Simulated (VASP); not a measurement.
Level of theory: LDA (Ceperley-Alder, Perdew-Zunger), VASP's LDA PAW potentials (set 64) (plane waves; VASP).

Input for VASP

INCAR:
```
SYSTEM = PtS2
PREC = Accurate; ENCUT = 500; LREAL = F
LASPH = T
EDIFF = 1E-6; NELM = 100; ALGO = Normal
LMAXMIX = 6
ISMEAR = 1; SIGMA = 0.1
IBRION = 2; NSW = 40; ISIF = 3
EDIFFG = -0.02; PSTRESS = 200
LWAVE = F; LCHARG = F
```

**KPOINTS**
```
Automatic mesh
0
Gamma
10 10 7
0 0 0
```

### POSCAR
```
PtS2
1
    1.7579034790    -3.0447782687     0.0000000000
    1.7579034790     3.0447782687     0.0000000000
    0.0000000000     0.0000000000     4.1867921457
Pt S
1 2
Direct
  0.0000000000   0.0000000000   0.0000000000
  0.3333330000   0.6666670000   0.2816880443
  0.6666670000   0.3333330000   0.7183119557
```

POTCAR, in this order: Pt S (LDA.64 set). Program: vasp_std.

The resulting files:

File OUTCAR:
```
 ion  position               nearest neighbor table
   1  0.000  0.000  0.000-   2 2.35   3 2.35   3 2.35   2 2.35   3 2.35   2 2.35
   2  0.333  0.667  0.282-   1 2.35   1 2.35   1 2.35   3 2.73   3 2.73   3 2.73
   3  0.667  0.333  0.718-   1 2.35   1 2.35   1 2.35   2 2.73   2 2.73   2 2.73
  LATTYP: Found a hexagonal cell.
 ALAT       =     3.5158070691
 C/A-ratio  =     1.1908480936
 Subroutine PRICEL returns:
 Original cell was already a primitive cell.
 Subroutine GETGRP returns: Found 12 space group operations
The static configuration has the point symmetry D_3d.
The dynamic configuration has the point symmetry D_3d.
 Subroutine INISYM returns: Found 12 space group operations
 Subroutine IBZKPT returns following result:
 Found     80 irreducible k-points:

 Following reciprocal coordinates:
            Coordinates               Weight
  0.000000  0.000000  0.000000      1.000000
  0.100000  0.000000  0.000000      6.000000
  0.200000  0.000000  0.000000      6.000000
  0.300000  0.000000  0.000000      6.000000
  0.400000 -0.000000  0.000000      6.000000
  0.500000 -0.000000  0.000000      3.000000
  0.100000  0.100000  0.000000      6.000000
  0.200000  0.100000  0.000000     12.000000
  0.300000  0.100000  0.000000     12.000000
  0.400000  0.100000  0.000000     12.000000
  0.200000  0.200000  0.000000      6.000000
  0.300000  0.200000  0.000000     12.000000
  0.400000  0.200000  0.000000      6.000000
  0.300000  0.300000  0.000000      6.000000
  0.000000  0.000000  0.142857      2.000000
  0.100000  0.000000  0.142857      6.000000
  0.000000  0.100000  0.142857      6.000000
  0.200000  0.000000  0.142857      6.000000
  0.000000  0.200000  0.142857      6.000000
  0.300000  0.000000  0.142857      6.000000
  0.000000  0.300000  0.142857      6.000000
  0.400000 -0.000000  0.142857      6.000000
 -0.000000  0.400000  0.142857      6.000000
  0.500000 -0.000000  0.142857      6.000000
  0.100000  0.100000  0.142857     12.000000
  0.200000  0.100000  0.142857     12.000000
 -0.100000  0.300000  0.142857     12.000000
  0.300000  0.100000  0.142857     12.000000
 -0.100000  0.400000  0.142857     12.000000
  0.400000  0.100000  0.142857     12.000000
 -0.100000  0.500000  0.142857     12.000000
  0.200000  0.200000  0.142857     12.000000
  0.300000  0.200000  0.142857     12.000000
 -0.200000  0.500000  0.142857     12.000000
  0.400000  0.200000  0.142857     12.000000
  0.300000  0.300000  0.142857     12.000000
  0.000000  0.000000  0.285714      2.000000
  0.100000  0.000000  0.285714      6.000000
  0.000000  0.100000  0.285714      6.000000
  0.200000  0.000000  0.285714      6.000000
   k-points           NKPTS =     80   k-points in BZ     NKDIM =     80   number of bands    NBANDS=     15
   number of dos      NEDOS =    301   number of ions     NIONS =      3
   total plane-waves  NPLWV =  25088
   dimension x,y,z NGX =    28 NGY =   28 NGZ =   32
   dimension x,y,z NGXF=    56 NGYF=   56 NGZF=   64
   ions per type =               1   2
   PREC   = accura    normal or accurate (medium, high low for compatibility)
   ISTART =      0    job   : 0-new  1-cont  2-samecut
   ICHARG =      2    charge: 1-file 2-atom 10-const
   ISPIN  =      1    spin polarized calculation?
   LNONCOLLINEAR =      F non collinear calculations
   LSORBIT =      F    spin-orbit coupling
   INIWAV =      1    electr: 0-lowe 1-rand  2-diag
   ENCUT  =  500.0 eV  36.75 Ry    6.06 a.u.   6.41  6.41  7.63*2*pi/ulx,y,z
   NELM   =    100;   NELMIN=  2; NELMDL= -5     # of ELM steps
   EDIFF  = 0.1E-05   stopping-criterion for ELM
   LREAL  =      F    real-space projection
...
```

### OSZICAR
```
...
DAV:   2    -0.145932152039E+02   -0.12539E+03   -0.12268E+03  3030   0.252E+02
DAV:   3    -0.192473200614E+02   -0.46541E+01   -0.46132E+01  2967   0.516E+01
DAV:   4    -0.192936658849E+02   -0.46346E-01   -0.46331E-01  3156   0.569E+00
DAV:   5    -0.192942338590E+02   -0.56797E-03   -0.56796E-03  3079   0.607E-01    0.218E+01
DAV:   6    -0.183226829302E+02    0.97155E+00   -0.70907E+00  2505   0.267E+01    0.137E+01
DAV:   7    -0.181236971426E+02    0.19899E+00   -0.12514E+00  2428   0.123E+01    0.652E+00
DAV:   8    -0.180893689295E+02    0.34328E-01   -0.71682E-02  2918   0.219E+00    0.122E+00
DAV:   9    -0.180845461348E+02    0.48228E-02   -0.12942E-02  2771   0.121E+00    0.211E-01
DAV:  10    -0.180845812294E+02   -0.35095E-04   -0.13843E-03  3079   0.286E-01    0.102E-01
DAV:  11    -0.180845907799E+02   -0.95505E-05   -0.49772E-05  2960   0.583E-02    0.364E-02
DAV:  12    -0.180845887786E+02    0.20013E-05   -0.11517E-05  2967   0.339E-02    0.957E-03
DAV:  13    -0.180845886648E+02    0.11380E-06   -0.57741E-07  1585   0.583E-03
   1 F= -.12489828E+02 E0= -.12489882E+02  d E =-.124898E+02
       N       E                     dE             d eps       ncg     rms          rms(c)
DAV:   1    -0.194386589527E+02   -0.13541E+01   -0.51303E+01  2561   0.685E+01    0.159E+01
DAV:   2    -0.173978327763E+02    0.20408E+01   -0.73345E+00  2666   0.281E+01    0.622E+00
DAV:   3    -0.171375373532E+02    0.26030E+00   -0.48222E-01  2708   0.659E+00    0.230E+00
DAV:   4    -0.170797621729E+02    0.57775E-01   -0.27299E-01  2820   0.373E+00    0.136E+00
DAV:   5    -0.170802241256E+02   -0.46195E-03   -0.63732E-03  3037   0.707E-01    0.810E-01
DAV:   6    -0.170802301410E+02   -0.60154E-05   -0.38449E-03  2736   0.371E-01    0.116E-01
DAV:   7    -0.170801755503E+02    0.54591E-04   -0.38420E-04  3023   0.199E-01    0.568E-02
DAV:   8    -0.170801770277E+02   -0.14774E-05   -0.17077E-05  2939   0.346E-02    0.165E-02
DAV:   9    -0.170801753108E+02    0.17169E-05   -0.59777E-06  2960   0.212E-02    0.681E-03
DAV:  10    -0.170801753227E+02   -0.11906E-07   -0.31895E-07  1501   0.513E-03
   2 F= -.12201214E+02 E0= -.12201220E+02  d E =0.288614E+00
       N       E                     dE             d eps       ncg     rms          rms(c)
DAV:   1    -0.191107576205E+02   -0.20306E+01   -0.25445E+01  2477   0.469E+01    0.811E+00
DAV:   2    -0.181007585327E+02    0.10100E+01   -0.40852E+00  2519   0.237E+01    0.637E+00
DAV:   3    -0.179654390857E+02    0.13532E+00   -0.26677E-01  2792   0.529E+00    0.323E+00
DAV:   4    -0.179246163150E+02    0.40823E-01   -0.21673E-01  2526   0.295E+00    0.966E-01
DAV:   5    -0.179244647839E+02    0.15153E-03   -0.61783E-03  2925   0.689E-01    0.595E-01
DAV:   6    -0.179244530474E+02    0.11737E-04   -0.18324E-03  2974   0.387E-01    0.954E-02
DAV:   7    -0.179244617607E+02   -0.87133E-05   -0.87484E-05  3072   0.793E-02    0.322E-02
DAV:   8    -0.179244599522E+02    0.18086E-05   -0.58650E-06  2890   0.177E-02    0.667E-03
DAV:   9    -0.179244595967E+02    0.35549E-06   -0.13976E-06  1585   0.921E-03
   3 F= -.12547744E+02 E0= -.12547836E+02  d E =-.579157E-01
       N       E                     dE             d eps       ncg     rms          rms(c)
DAV:   1    -0.179180905823E+02    0.63694E-02   -0.42409E-03  2547   0.610E-01    0.114E-01
DAV:   2    -0.179179182509E+02    0.17233E-03   -0.69198E-04  2533   0.293E-01    0.651E-02
DAV:   3    -0.179178948672E+02    0.23384E-04   -0.44251E-05  2659   0.689E-02    0.278E-02
DAV:   4    -0.179178891979E+02    0.56693E-05   -0.32089E-05  2610   0.361E-02    0.109E-02
DAV:   5    -0.179178891391E+02    0.58790E-07   -0.93252E-07  1501   0.942E-03
   4 F= -.12547812E+02 E0= -.12547902E+02  d E =-.579844E-01
       N       E                     dE             d eps       ncg     rms          rms(c)
DAV:   1    -0.178973564264E+02    0.20533E-01   -0.21418E+00  2400   0.104E+01    0.123E+00
DAV:   2    -0.178852201952E+02    0.12136E-01   -0.14509E-01  2855   0.368E+00    0.640E-01
DAV:   3    -0.178826705400E+02    0.25497E-02   -0.57754E-03  3100   0.731E-01    0.225E-01
DAV:   4    -0.178819050223E+02    0.76552E-03   -0.42167E-03  2701   0.434E-01    0.111E-01
DAV:   5    -0.178819155070E+02   -0.10485E-04   -0.16788E-04  3065   0.986E-02    0.712E-02
DAV:   6    -0.178819191867E+02   -0.36797E-05   -0.24614E-05  2944   0.374E-02    0.286E-02
DAV:   7    -0.178819208734E+02   -0.16867E-05   -0.72166E-06  2890   0.218E-02    0.708E-03
DAV:   8    -0.178819206954E+02    0.17804E-06   -0.50818E-07  1361   0.690E-03
   5 F= -.12568804E+02 E0= -.12568871E+02  d E =-.209918E-01
       N       E                     dE             d eps       ncg     rms          rms(c)
DAV:   1    -0.178535530789E+02    0.28368E-01   -0.10247E+00  2414   0.723E+00    0.857E-01
DAV:   2    -0.178480525752E+02    0.55005E-02   -0.69125E-02  2925   0.253E+00    0.462E-01
DAV:   3    -0.178468062625E+02    0.12463E-02   -0.28125E-03  3086   0.514E-01    0.168E-01
DAV:   4    -0.178464288684E+02    0.37739E-03   -0.21502E-03  2701   0.313E-01    0.786E-02
DAV:   5    -0.178464329506E+02   -0.40822E-05   -0.80402E-05  3023   0.687E-02    0.495E-02
DAV:   6    -0.178464343741E+02   -0.14235E-05   -0.12233E-05  2933   0.266E-02    0.201E-02
DAV:   7    -0.178464354062E+02   -0.10321E-05   -0.31913E-06  2673   0.144E-02    0.581E-03
DAV:   8    -0.178464353057E+02    0.10047E-06   -0.24255E-07  1354   0.468E-03
   6 F= -.12572884E+02 E0= -.12572863E+02  d E =-.250717E-01
       N       E                     dE             d eps       ncg     rms          rms(c)
DAV:   1    -0.178484048345E+02   -0.19694E-02   -0.24753E-03  2414   0.357E-01    0.416E-02
DAV:   2    -0.178483923896E+02    0.12445E-04   -0.16787E-04  2946   0.125E-01    0.242E-02
DAV:   3    -0.178483893465E+02    0.30431E-05   -0.68056E-06  3058   0.255E-02    0.955E-03
DAV:   4    -0.178483883855E+02    0.96102E-06   -0.59095E-06  2561   0.162E-02
   7 F= -.12572896E+02 E0= -.12572886E+02  d E =-.250833E-01
       N       E                     dE             d eps       ncg     rms          rms(c)
DAV:   1    -0.178616834583E+02   -0.13294E-01   -0.27091E-02  2533   0.140E+00    0.246E-01
DAV:   2    -0.178610802923E+02    0.60317E-03   -0.20258E-03  3016   0.472E-01    0.122E-01
DAV:   3    -0.178609768707E+02    0.10342E-03   -0.23759E-04  2617   0.129E-01    0.487E-02
DAV:   4    -0.178609561011E+02    0.20770E-04   -0.10435E-04  2792   0.829E-02    0.233E-02
DAV:   5    -0.178609554911E+02    0.60999E-06   -0.30314E-06  2445   0.141E-02
   8 F= -.12572956E+02 E0= -.12572984E+02  d E =-.599676E-04
       N       E                     dE             d eps       ncg     rms          rms(c)
DAV:   1    -0.178562761705E+02    0.46799E-02   -0.40298E-03  2526   0.539E-01    0.969E-02
DAV:   2    -0.178561865332E+02    0.89637E-04   -0.29873E-04  3009   0.181E-01    0.471E-02
DAV:   3    -0.178561708125E+02    0.15721E-04   -0.35375E-05  2624   0.496E-02    0.184E-02
DAV:   4    -0.178561676490E+02    0.31635E-05   -0.15534E-05  2764   0.323E-02    0.867E-03
DAV:   5    -0.178561675467E+02    0.10233E-06   -0.41215E-07  1284   0.540E-03
   9 F= -.12572994E+02 E0= -.12573008E+02  d E =-.983793E-04
       N       E                     dE             d eps       ncg     rms          rms(c)
DAV:   1    -0.178538358226E+02    0.23318E-02   -0.12725E-02  2428   0.847E-01    0.845E-02
DAV:   2    -0.178536568103E+02    0.17901E-03   -0.10237E-03  2960   0.297E-01    0.617E-02
DAV:   3    -0.178536307110E+02    0.26099E-04   -0.12250E-04  2785   0.107E-01    0.259E-02
DAV:   4    -0.178536205572E+02    0.10154E-04   -0.23503E-05  2876   0.352E-02    0.114E-02
DAV:   5    -0.178536196659E+02    0.89132E-06   -0.20795E-06  1818   0.130E-02
  10 F= -.12573094E+02 E0= -.12573132E+02  d E =-.996951E-04
```

File OUTCAR:
```
------------------------ aborting loop because EDIFF is reached ----------------------------------------
  FORCE on cell =-STRESS in cart. coord.  units (eV):
  Direction    XX          YY          ZZ          XY          YZ          ZX
  --------------------------------------------------------------------------------------
  Total        5.2816089      5.2816097      5.2616276      0.0000000      0.0000000      0.0000000
  in kB      200.0410216    200.0410506    199.2842307      0.0000000      0.0000000      0.0000000
  external PRESSURE =      -0.2112324 kB  Pullay stress =     200.0000000 kB
  volume of cell :       42.30
      direct lattice vectors                 reciprocal lattice vectors
     1.737728037 -3.009833468  0.000000000     0.287732021 -0.166122148 -0.000000000
     1.737728037  3.009833468 -0.000000000     0.287732021  0.166122148 -0.000000000
     0.000000000  0.000000000  4.043928675    -0.000000000  0.000000000  0.247284282
 POSITION                                       TOTAL-FORCE (eV/Angst)
 -----------------------------------------------------------------------------------
      0.00000     -0.00000      0.00000         0.000000     -0.000000      0.000000
      1.73773      1.00328      1.17254         0.000000     -0.000000     -0.000705
      1.73773     -1.00328      2.87139        -0.000000      0.000000      0.000705
 -----------------------------------------------------------------------------------
    total drift:                               -0.000000     -0.000000      0.000000
  FREE ENERGIE OF THE ION-ELECTRON SYSTEM (eV)
  ---------------------------------------------------
  free  energy   TOTEN  =       -17.8536196659 eV

  energy  without entropy=      -17.8537330297  energy(sigma->0) =      -17.85365745
  enthalpy is  TOTEN    =       -12.5730938371 eV   P V=        5.2805258289

 reached required accuracy - stopping structural energy minimisation
```
(Selected blocks of OUTCAR.)

File CONTCAR:
```
PtS2
   1.00000000000000
     1.7377280368620429   -3.0098334678007266    0.0000000000000000
     1.7377280368620429    3.0098334678007266   -0.0000000000000000
     0.0000000000000000    0.0000000000000000    4.0439286753043175
  Pt              S
     1     2
Direct
     0.0000000000000000    0.0000000000000000    0.0000000000000000
     0.3333330000000032    0.6666669999999968    0.2899500281908420
     0.6666669999999968    0.3333330000000032    0.7100499718091580
```

**OUTCAR**
```
 val. band max:       10.7169748554   @ k =  -0.1000   0.3000   0.4286

 cond. band min:      10.8049146582   @ k =   0.0000   0.3000   0.4286


 Fermi energy:        10.7503214936

 k-point     1 :       0.0000    0.0000    0.0000
  band No.  band energies     occupation
      1      -6.6797      2.00000
      2      -1.0422      2.00000
      3       2.0640      2.00000
      4       2.9269      2.00000
      5       2.9269      2.00000
      6       6.2807      2.00000
      7       6.2808      2.00000
      8       8.3389      2.00000
      9       9.2698      2.00000
     10       9.2699      2.00000
     11      11.2222     -0.00000
     12      11.2223     -0.00000
     13      11.5082     -0.00000
     14      13.5388      0.00000
     15      17.0226      0.00000

 k-point     2 :       0.1000    0.0000    0.0000
  band No.  band energies     occupation
      1      -6.5332      2.00000
      2      -1.2811      2.00000
      3       2.2247      2.00000
      4       3.0250      2.00000
      5       3.2262      2.00000
      6       6.0651      2.00000
      7       6.1715      2.00000
      8       7.8390      2.00000
      9       8.9651      2.00000
     10       8.9752      2.00000
     11      10.2327      2.00000
     12      11.6105     -0.00000
     13      12.7767      0.00000
     14      14.0158      0.00000
     15      17.4939      0.00000

 k-point     3 :       0.2000    0.0000    0.0000
  band No.  band energies     occupation
      1      -6.1081      2.00000
      2      -1.8175      2.00000
      3       2.6829      2.00000
      4       3.2977      2.00000
      5       3.8237      2.00000
      6       5.3598      2.00000
      7       5.9198      2.00000
      8       6.9441      2.00000
      9       8.3918      2.00000
     10       8.5172      2.00000
     11       9.5485      2.00000
     12      12.4390     -0.00000
     13      13.3070      0.00000
     14      15.3457      0.00000
     15      17.2747      0.00000
...
```

Energy and stress use the plane-wave basis of the starting cell. Unless said otherwise, spin-orbit coupling is left out, though it shifts the bands of the heavy elements here.

The compound is PtS2 in the 1T layered structure. This run relaxes it under an external pressure of 20 GPa. The result is a metal: band 11 is empty at Γ but filled at the next k-point. The "val. band max" and "cond. band min" lines give only the highest filled and lowest empty levels on the mesh, so their difference is no band gap. Symmetry was kept, so distortions that lower it aren't found.
